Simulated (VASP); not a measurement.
A 63-atom supercell of C (diamond) holds Al on the C site with a neighbouring C vacancy in charge state +1. It is relaxed twice, with the total moment held at 0 and at 2 μB. These are PBE GGA, VASP's PBE PAW potentials (set 64) (plane waves; VASP) values and carry that method's errors. Settings: PREC = Normal, LREAL = Auto, ISYM = 0, NELECT = 250.0, EDIFF = 1E-5, 400 eV cut-off, 1×1×1 Γ-centred mesh, Gaussian smearing of 0.050 eV, potentials C Al.

The cell is charged, with a uniform compensating background. The supercell is sampled at Γ alone, which is coarse: total energies, pressure and levels can be off, energies of defects by several tenths of an eV.

Problem. Which spin state lies lower, and by how much?

Solution. The state with 0 μB lies lower, by 1.33 eV.

The cell is a supercell with a defect, built from C (diamond).
